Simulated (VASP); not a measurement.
Method: PBEsol GGA, VASP's PBE PAW potentials (set 64) (plane waves; VASP).

The input files of a VASP run:

### KPOINTS
```
k-points along high-symmetry lines
10
Line-mode
Reciprocal
  0.000000   0.000000   0.000000 ! GAMMA
  0.500000   0.000000   0.000000 ! M

  0.500000   0.000000   0.000000 ! M
  0.333333   0.333333   0.000000 ! K

  0.333333   0.333333   0.000000 ! K
  0.000000   0.000000   0.000000 ! GAMMA

  0.000000   0.000000   0.000000 ! GAMMA
  0.000000   0.000000   0.500000 ! A

  0.000000   0.000000   0.500000 ! A
  0.500000   0.000000   0.500000 ! L

  0.500000   0.000000   0.500000 ! L
  0.333333   0.333333   0.500000 ! H

  0.333333   0.333333   0.500000 ! H
  0.000000   0.000000   0.500000 ! A

  0.500000   0.000000   0.500000 ! L
  0.500000   0.000000   0.000000 ! M

  0.333333   0.333333   0.500000 ! H
  0.333333   0.333333   0.000000 ! K
```

POSCAR:
```
PtTe2
4.0425860
  0.5000000967  -0.8660254771   0.0000000000
  0.5000000967   0.8660254771   0.0000000000
  0.0000000000   0.0000000000   1.2724680580
Te Pt
2 1
Direct
  0.3333330000   0.6666670000   0.2619297852
  0.6666670000   0.3333330000   0.7380702148
  0.0000000000   0.0000000000   0.0000000000
```

### INCAR
```
# general
SYSTEM  = PtTe2
PREC    = Accurate
ENCUT   = 400
LREAL   = .False.
LASPH   = .True.
ICHARG  = 11

# electronic loop
EDIFF   = 1E-7
NELM    = 100
ALGO    = Normal
LMAXMIX = 6

# smearing
ISMEAR  = 0
SIGMA   = 0.05

# functional
GGA     = PS

# output
LWAVE   = .False.
LCHARG  = .False.
LORBIT  = 11
```

POTCAR, in this order: Te Pt (PBE.64 set). Program: vasp_std. Read from the step before: CHGCAR.

The run wrote:

File OSZICAR:
```
       N       E                     dE             d eps       ncg     rms          rms(c)
DAV:   1     0.936507274546E+02    0.93651E+02   -0.81057E+03  2724   0.998E+02
DAV:   2    -0.112364315548E+02   -0.10489E+03   -0.10246E+03  3500   0.198E+02
DAV:   3    -0.147489063184E+02   -0.35125E+01   -0.34945E+01  3267   0.390E+01
DAV:   4    -0.147943144609E+02   -0.45408E-01   -0.45401E-01  3796   0.482E+00
DAV:   5    -0.147949035088E+02   -0.58905E-03   -0.58904E-03  3365   0.439E-01
DAV:   6    -0.147949267527E+02   -0.23244E-04   -0.23243E-04  3956   0.674E-02
DAV:   7    -0.147949274531E+02   -0.70032E-06   -0.70072E-06  3163   0.909E-03
DAV:   8    -0.147949274862E+02   -0.33182E-07   -0.32176E-07  2903   0.173E-03
   1 F= -.14794927E+02 E0= -.14793825E+02  d E =-.220408E-02
```

**OUTCAR**
```
 val. band max:        8.5868322152   @ k =   0.4259   0.1481   0.0000

 cond. band min:       8.5880137890   @ k =   0.3519   0.2963   0.0000



 k-point     1 :       0.0000    0.0000    0.0000
  band No.  band energies     occupation
      1      -5.4653      2.00000
      2      -1.9244      2.00000
      3       1.8664      2.00000
      4       2.8976      2.00000
      5       2.8977      2.00000
      6       4.8823      2.00000
      7       4.8823      2.00000
      8       5.9796      2.00000
      9       8.1529      2.00000
     10       8.1529      2.00000
     11       9.5563      0.00000
     12       9.5564      0.00000
     13      10.2442      0.00000
     14      11.1732      0.00000
     15      12.8007      0.00000

 k-point     2 :       0.0556    0.0000    0.0000
  band No.  band energies     occupation
      1      -5.4316      2.00000
      2      -1.9458      2.00000
      3       1.9054      2.00000
      4       2.9161      2.00000
      5       2.9270      2.00000
      6       4.8552      2.00000
      7       4.8657      2.00000
      8       5.9403      2.00000
      9       7.8782      2.00000
     10       8.0272      2.00000
     11       9.2912      0.00000
     12       9.6648      0.00000
     13      10.3863      0.00000
     14      11.4558      0.00000
     15      12.9916      0.00000

 k-point     3 :       0.1111    0.0000    0.0000
  band No.  band energies     occupation
      1      -5.3315      2.00000
      2      -2.0078      2.00000
      3       2.0205      2.00000
      4       2.9704      2.00000
      5       3.0121      2.00000
      6       4.7639      2.00000
      7       4.8202      2.00000
      8       5.8082      2.00000
      9       7.3059      2.00000
     10       7.7279      2.00000
     11       8.8426      0.00000
     12       9.9137      0.00000
     13      10.4970      0.00000
     14      12.0528      0.00000
     15      13.3140      0.00000

...
```

The density is held fixed in this step, so its total energy and stress have no physical meaning. Unless said otherwise, spin-orbit coupling is left out, though it shifts the bands of the heavy elements here.

The compound is PtTe2 in the 1T layered structure. It was relaxed first.
